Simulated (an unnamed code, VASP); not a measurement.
**InSe: VASP beside the unnamed code**

Wanted: the spread between two codes on one cell, functional and k mesh. Of the first pair: The structure shown is the start of the unnamed-code relaxation below; VASP solves that cell, so the two are compared at the walk's first step.

Program: the unnamed code. Level of theory: plane waves, with VASP 6.6.1 beside it; PBE. Results are calculated unless marked as measured.

### Step 1. The starting structure

The cell holds 4 atoms: 2 In and 2 Se. Its edges and angles: a = 4.030 Å, b = 4.030 Å, c = 37.200 Å, α = 90.0°, β = 90.0°, γ = 120.0°. Vacuum lies along c.

### Step 2. The unnamed code: relaxation, PBE

The unnamed code runs on its PAW soft_1 files.

The two programs are compared at the cell with which this relaxation starts, whose forces are those of its first step.

Input file input.yaml:

```yaml
crystal:
  lattice:
    - [4.030106, 0.0, 0.0]
    - [-2.015053, 3.4901741759, 0.0]
    - [0.0, 0.0, 37.2]
  atoms:
    - { symbol: In, position: [0.3333333333, 0.6666666667, 0.538172043] }
    - { symbol: In, position: [0.3333333333, 0.6666666667, 0.461827957] }
    - { symbol: Se, position: [0.6666666667, 0.3333333333, 0.5669702688] }
    - { symbol: Se, position: [0.6666666667, 0.3333333333, 0.4330297312] }
  periodic: [true, true, false]
kpoints:
  mp_grid: { grid: [6, 6, 1] }
hamiltonian:
  xc: pbe
  pseudopotentials: { kind: paw, paw: { folder: soft_1 } }
scf:
  occupations: { method: fermi_dirac, width: 0.02 }
relax:
  f_tol: 0.01
  max_steps: 100
  cell: {}
output:
  write_density: true
  write_potential: true
  elf: true
  volumetric_format: npy
```

Launch:

```console
$ dft run input.yaml --threads 2 --pin off --max-ram 73728MiB --backend cuda --events-out ev --progress --plain --runs-dir out --devices 1 --max-vram 13GiB
```

Numbers of over 12 decimals in the logs are rounded to 6 here.

Log:

```text
GPUs: using 1 of 1 available (devices: 1).
Engine: dft, x86_64-unknown-linux-gnu
Pseudopotentials: kind: paw
Pseudopotential: In, paw, valence charge 13, recommended cutoff 420 eV (normal), soft_1/In.paw
Pseudopotential: Se, paw, valence charge 16, recommended cutoff 420 eV (normal), soft_1/Se.paw
Functional definition: PBE
  parameter kappa = 0.804
  parameter beta = 0.066725
  exchange = pbe_x(kappa = kappa, mu = beta*pi^2/3)
  correlation = pbe_c(beta = beta)
device memory: the entry about to start is reckoned to put 3.2 GiB on a device that reports 77.6 GiB free (of which the cap on the GPU budget leaves the run 13.0 GiB)
GPU FFT provider: cuFFT
GPU libraries: cuBLAS 13.8.2, cuFFT 12.4.0, cuSOLVER 12.3.4
Crystal: 4 atoms, lattice volume = 523.247 Å³
Basis set: ecut = 420 eV, 10301 PW (Γ), exchange–correlation on 54×54×500 points (8 copies of the dense FFT grid, shifted against one another)
Bands: 35, of which v1, the nominal top of the filled ones, is band 29 counted from 1 (28 counted from 0)
Symmetry: 12 space group operations
Space group: P-6m2 (ITA 187), of the structure as read, at distance tolerance 8.1e-5 Å
k-points: 7 of 36 (time reversal used)
Non-local potential: In, projectors of the file, l = 0: 2, l = 1: 2, l = 2: 2, l = 3: 1
Non-local potential: Se, projectors of the file, l = 0: 2, l = 1: 2, l = 2: 3, l = 3: 1
PAW form: soft (Blöchl's): semilocal exchange-correlation on the pseudo side does not see the compensation charge
PAW one-centre angular grid: In, 590 points (default); XC on 64 Gauss nodes
PAW one-centre angular grid: Se, 590 points (default); XC on 64 Gauss nodes
Initial density: superposition of atomic densities (neutral atoms: chi_scale 0, normalization atom)
Initial wavefunctions: pseudopotential atomic-orbital guess
GPU buffer pool allocated for 182250 grid points (all kernels)
GPU transforms: local potential and band sums: pruned to the plane-wave sphere, on 27×27×250
Functional: x = pbe(κ = 0.804, μ = 0.219515), c = pbe(β = 0.066725)
iter 1 solved again at ethr=3.01e-3 eV; its pass at ethr=3.10e-3 eV (dr2=1.75e0 eV) is discarded
SCF iter   1: F=—  HF=-22136.194041 eV  |F-HF|=—  |Δ(HF+E_count)|=         —  Δρ=1.44e-2  dr2=1.76e0  ethr=3.01e-3  ⟨swp⟩=1.0  Hψ=1809  notcnv=0
preconditioner: auto → Resta (q_TF=auto, 1.891 Å⁻¹)  ε∞=1.5  [insulator: Δε(μ)=1.200 eV  Ē_g=13.885 eV  σ=0.020 eV  W_gap=1.00  n_scr=64 (ndim 8)  ℏωp=10.0 eV  f_vac=0.761  D(μ)=0.00/eV (n_scr^D=0)  ε∞_Penn≈1.5  vacuum switching on, ρ_ref=1.4e-2 e/Å³]
SCF iter   2: F=—  HF=-22135.763943 eV  |F-HF|=—  |Δ(HF+E_count)|=   4.30e-1  Δρ=6.82e-3  dr2=3.10e-1  ethr=3.01e-3  ⟨swp⟩=5.0  Hψ=543  notcnv=0
SCF iter   3: F=—  HF=-22135.741885 eV  |F-HF|=—  |Δ(HF+E_count)|=   2.21e-2  Δρ=3.40e-3  dr2=1.16e-1  ethr=5.35e-4  ⟨swp⟩=4.7  Hψ=660  notcnv=0  defer=9
SCF iter   4: F=—  HF=-22135.726689 eV  |F-HF|=—  |Δ(HF+E_count)|=   1.52e-2  Δρ=1.20e-3  dr2=6.67e-3  ethr=2.01e-4  ⟨swp⟩=3.7  Hψ=370  notcnv=0  defer=9
SCF iter   5: F=—  HF=-22135.728654 eV  |F-HF|=—  |Δ(HF+E_count)|=   1.96e-3  Δρ=3.62e-4  dr2=6.16e-4  ethr=1.15e-5  ⟨swp⟩=2.7  Hψ=430  notcnv=0  defer=9
SCF iter   6: F=—  HF=-22135.728560 eV  |F-HF|=—  |Δ(HF+E_count)|=   9.32e-5  Δρ=1.29e-4  dr2=5.52e-5  ethr=1.06e-6  ⟨swp⟩=3.1  Hψ=461  notcnv=0  defer=9
SCF iter   7: F=—  HF=-22135.728809 eV  |F-HF|=—  |Δ(HF+E_count)|=   2.49e-4  Δρ=2.14e-5  dr2=4.16e-6  ethr=9.52e-8  ⟨swp⟩=3.0  Hψ=450  notcnv=0  defer=9
SCF iter   8: F=—  HF=-22135.728812 eV  |F-HF|=—  |Δ(HF+E_count)|=   2.71e-6  Δρ=7.02e-6  dr2=2.80e-7  ethr=7.17e-9  ⟨swp⟩=3.0  Hψ=441  notcnv=0  defer=9
SCF iter   9: F=-22135.728812 eV  HF=-22135.728812 eV  |F-HF|=2.57e-8  |Δ(HF+E_count)|=   2.23e-7  Δρ=1.38e-6  dr2=2.48e-8  ethr=1.72e-10  ⟨swp⟩=13.4  Hψ=2293  notcnv=0
SCF 1 converged in 9 iterations: F = -22135.728812 eV  dr2 = 2.48e-8
  greatest PAW one-centre occupation: 1.000 electrons in one spin orbital (limit 2), on the Se atom at site 2 (counted from 0), in its partial waves of l = 2
relax step   1: F+E_penalty+E_count = -22135.72881235 eV  Δ(F+E_penalty+E_count) = +0.000e0 eV  max|allowed force component| = 1.491e0 eV/Å  Δτ_max = 0.0000 Å  P = +5.689 N/m  Ω = 523.247 Å³  fix = [c, alpha, beta]  reactions: c +0.000 N/m  (9 SCF iters, dr2 threshold 1.00e-7 eV, accepted)
[...]
relax step   4: F+E_penalty+E_count = -22136.09081979 eV  Δ(F+E_penalty+E_count) = -5.614e-4 eV  max|allowed force component| = 1.782e-2 eV/Å  Δτ_max = 0.0101 Å  P = +0.063 N/m  Ω = 536.866 Å³  energy of the carried Pulay correction = -3.525e-4 eV  fix = [c, alpha, beta]  reactions: c +0.000 N/m  (5 SCF iters, dr2 threshold 1.39e-7 eV, accepted)
[...]
relax step   5: F+E_penalty+E_count = -22136.09086162 eV  Δ(F+E_penalty+E_count) = -4.183e-5 eV  max|allowed force component| = 1.956e-4 eV/Å  Δτ_max = 0.0023 Å  P = +0.007 N/m  Ω = 537.620 Å³  energy of the carried Pulay correction = -3.715e-4 eV  fix = [c, alpha, beta]  reactions: c +0.000 N/m  (5 SCF iters, dr2 threshold 1.98e-8 eV, accepted)
[...]
relax step   6: F+E_penalty+E_count = -22136.09120268 eV  Δ(F+E_penalty+E_count) = -3.411e-4 eV  max|allowed force component| = 1.663e-4 eV/Å  Δτ_max = 0.0000 Å  P = +0.006 N/m  Ω = 537.620 Å³  fix = [c, alpha, beta]  reactions: c +0.000 N/m  stress off target by 5.80e-3 N/m on what of the cell is left free  SCF on the basis re-selected at this cell (its energy is not comparable with the rows above)  (8 SCF iters)
basis re-selected at this cell: Δ(F+E_penalty+E_count) = -3.411e-4 eV, ΔP = -0.001 N/m vs the last step (what re-selecting the basis moved, of the pressure what is left beyond the Pulay correction that the steps carried, after the strain that the cell walked since its last selection, with what the two solves' SCF thresholds leave and, on support functions, any second-order correction that the steps lacked; it is no measure of the basis error at this ecutwfc). The dense FFT grid was sized anew with the basis: this SCF ran on 30×30×250 points, the steps before it on 27×27×250, so part of this shift can come from that change (see relax.cell in the input reference). [rest of the remark cut]
SCF converged after 8 iterations
Free energy (F): -22136.091203 eV
Harris-Foulkes:  -22136.091203 eV  (|F-HF|=1.16e-9)
Internal energy: -22136.091203 eV  (E = F + TS)
E sigma→0 (E₀):  -22136.091203 eV
Fermi energy:    -5.218526 eV
--- Per-component energies (eV) ---
  E_band       = -1634.409251
  E_kinetic    = 655.847783
  E_local      = -149579.442574  (includes V_loc(G=0)·N_el)
  E_nonlocal   = -54.298983
  E_hartree    = 74316.224775
  E_xc         = -454.583806
  E_vxc        = -357.409376  (∫ρ·V_xc dr)
  E_paw        = -12679.308700  (= ΣΔE_a)
  E_vpaw       = -931.555006  (= ΣTr[D̂ρ^β])
  E_aug_tail   = -0.000464  (compensation charges beyond the density's cutoff)
  E_ewald      = 65659.470767
  E_smearing   = -0.000000  (= −TS)
  E_closure    = 0.000000  (closes the sum)
  Σ components = -22136.091203   (vs F -22136.091203, Δ=0.00e0)
--- Forces (eV/Å), atoms counted from 1 ---
  atom   1  In     0.00000000    -0.00000000    -0.00016631
  atom   2  In    -0.00000000    -0.00000000     0.00016631
  atom   3  Se     0.00000000     0.00000000     0.00007230
  atom   4  Se     0.00000000     0.00000000    -0.00007230
  max |Σ_I F_I| component: 9.76e-17 eV/Å
--- 2D stress c σ (N/m, compression-positive) ---
        0.005803       0.000000       0.000000
        0.000000       0.005803       0.000000
        0.000000       0.000000       0.000000
  P = ½ c Tr σ = 0.0058 N/m
--- Band table (eV; the first three rows and the last of 7) ---
  k-point 0: bands = [... 25 lower, -6.5273, -6.4548, -6.4548, -6.0023, -4.5364, -3.3183, -1.0598 (-1.0598°), -1.0598 (-1.0598°), ... 2 higher]
  k-point 1: bands = [... 25 lower, -7.3896, -6.8176, -6.7128, -5.9367, -3.6259, -2.6145, -1.7301, -0.8433 (-0.8433°), ... 2 higher]
  k-point 2: bands = [... 25 lower, -7.6217, -7.3054, -7.1535, -6.2954, -3.4873, -3.4839, -1.4714, -1.2385, ... 2 higher]
  k-point 6: bands = [... 25 lower, -8.6751, -7.6551, -7.2109, -7.0088, -3.3397, -2.9849, -1.9245, -0.8829, ... 2 higher]
  ° read free of the cell's end (the report's vacuum.weakly_bound_levels)
--- Relaxed structure (5 steps of the walk, 5 accepted, 1 SCFs on fresh bases) ---
  F+E_penalty+E_count = -22136.09120268 eV   max|allowed force component| = 1.663e-4 eV/Å   (the final SCF, on the basis selected at the relaxed cell)
  cell:  # Å, volume = 537.6198 Å³
    - [4.085082, 0.0, 0.0]
    - [-2.042541, 3.537785, 0.0]
    - [0.0, 0.0, 37.2]
  atoms:
    - { symbol: In, position: [0.333333, 0.666667, 0.537968] }
    - { symbol: In, position: [0.333333, 0.666667, 0.462032] }
    - { symbol: Se, position: [0.666667, 0.333333, 0.572218] }
    - { symbol: Se, position: [0.666667, 0.333333, 0.427782] }
```

Run time: 20 s. Hardware: 1 × NVIDIA H100 80GB HBM3 (shared by up to 6 runs) with 2 threads of AMD EPYC 7R13 (Zen 3), shared host; peak memory 1.1 GiB.

### Step 3. VASP: single point, PBE, start cell, pair 1

The same cell, functional, mesh and smearing now go to VASP, with its own data sets.

Lines of VASP's logs that name or quote its potential files are left out.

Input file INCAR:

```
SYSTEM = InSe
PREC = Accurate
ENCUT = 400
EDIFF = 1E-06
NELM = 120
ISMEAR = -1
SIGMA = 0.02
LREAL = .FALSE.
ALGO = Normal
GGA = PE
NBANDS = 25
LORBIT = 11
LWAVE = .FALSE.
LCHARG = .FALSE.
ISIF = 2
LDIPOL = .TRUE.
IDIPOL = 3
DIPOL = 0.5 0.5 0.5
LVHAR = .TRUE.
LASPH = .TRUE.
GGA_COMPAT = .FALSE.
EFERMI = MIDGAP
NELMDL = -8
```

Input file POSCAR:

```
InSe
1.0
    4.0301060000      0.0000000000      0.0000000000
   -2.0150530000      3.4901740000      0.0000000000
    0.0000000000      0.0000000000     37.2000000000
In Se
2 2
Direct
    0.3333333811      0.6666667622      0.5381720430
    0.3333333811      0.6666667622      0.4618279570
    0.6666666189      0.3333332378      0.5669702688
    0.6666666189      0.3333332378      0.4330297312
```

Input file KPOINTS:

```
Automatic mesh
0
Gamma
6 6 1
0 0 0
```

The projector-augmented-wave data sets are In_d and Se (PBE family, release 64).

Launch:

```console
$ mpirun -np 1 vasp_std
```

Log:

```text
[banner, memory and clock lines left out]
running    1 mpi-ranks, on    1 nodes
 distrk:  each k-point on    1 cores,    1 groups
 distr:  one band on    1 cores,    1 groups

 POSCAR found type information on POSCAR InSe
 POSCAR found :  2 types and       4 ions
 LDA part: xc-table for (Slater+PW92), standard interpolation
 POSCAR, INCAR and KPOINTS ok, starting setup
 FFT: planning ... GRIDC
 FFT: planning ... GRID_SOFT
 FFT: planning ... GRID
 WAVECAR not read
 entering main loop
       N       E                     dE             d eps       ncg     rms          rms(c)
DAV:   1     0.253277153065E+03    0.25328E+03   -0.13396E+04   454   0.933E+02
DAV:   2     0.136974694068E+02   -0.23958E+03   -0.23629E+03   443   0.265E+02
DAV:   3    -0.134595056366E+02   -0.27157E+02   -0.27044E+02   440   0.110E+02
DAV:   4    -0.143095544926E+02   -0.85005E+00   -0.84868E+00   451   0.242E+01
DAV:   5    -0.143383023889E+02   -0.28748E-01   -0.28742E-01   522   0.384E+00
DAV:   6    -0.143392093994E+02   -0.90701E-03   -0.90700E-03   524   0.558E-01
DAV:   7    -0.143392237974E+02   -0.14398E-04   -0.14398E-04   522   0.666E-02
DAV:   8    -0.143392242748E+02   -0.47743E-06   -0.47750E-06   420   0.124E-02    0.730E+00
DAV:   9    -0.138776613639E+02    0.46156E+00   -0.88078E-01   454   0.153E+01    0.441E+00
DAV:  10    -0.138488752061E+02    0.28786E-01   -0.64996E-01   524   0.659E+00    0.947E-01
DAV:  11    -0.138398878836E+02    0.89873E-02   -0.80349E-02   552   0.354E+00    0.718E-01
DAV:  12    -0.138408445629E+02   -0.95668E-03   -0.92202E-03   450   0.506E-01    0.291E-01
DAV:  13    -0.138409949672E+02   -0.15040E-03   -0.97180E-04   521   0.436E-01    0.103E-01
DAV:  14    -0.138410908070E+02   -0.95840E-04   -0.33378E-04   473   0.138E-01    0.250E-02
DAV:  15    -0.138411195351E+02   -0.28728E-04   -0.43976E-05   450   0.400E-02    0.186E-02
DAV:  16    -0.138411783905E+02   -0.58855E-04   -0.21327E-05   321   0.224E-02    0.851E-03
DAV:  17    -0.138412102969E+02   -0.31906E-04   -0.15608E-06   302   0.102E-02    0.706E-03
DAV:  18    -0.138413348571E+02   -0.12456E-03   -0.17668E-05   339   0.164E-02    0.454E-03
DAV:  19    -0.138413603684E+02   -0.25511E-04   -0.11268E-06   328   0.496E-03    0.453E-03
DAV:  20    -0.138413917389E+02   -0.31371E-04   -0.15661E-06   301   0.414E-03    0.973E-04
DAV:  21    -0.138413955299E+02   -0.37909E-05   -0.71801E-08   330   0.246E-03    0.683E-04
DAV:  22    -0.138414013493E+02   -0.58194E-05   -0.46641E-08   276   0.151E-03    0.587E-04
DAV:  23    -0.138414084159E+02   -0.70667E-05   -0.15282E-07   294   0.186E-03    0.600E-04
DAV:  24    -0.138414089791E+02   -0.56314E-06   -0.84778E-09   273   0.114E-03
   1 F= -.13841409E+02 E0= -.13841409E+02  d E =-.644474E-11
```

(Part 1 of 2 ends here.)

[Lines on the potential files, build, host, timing and source positions are cut from VASP's logs without a mark.]

[Logs are printed without paths, hosts, clocks, repeated set-up lines and the standing remarks that a program may print on its own settings, such as how far it seeks lower states.]

[Hosts, paths, dates, database ids (printed as entryN), source tags and the programs' standing remarks are cut or masked in the printed files.]

[VASP runs that did not converge can be left out without a line of their own.]
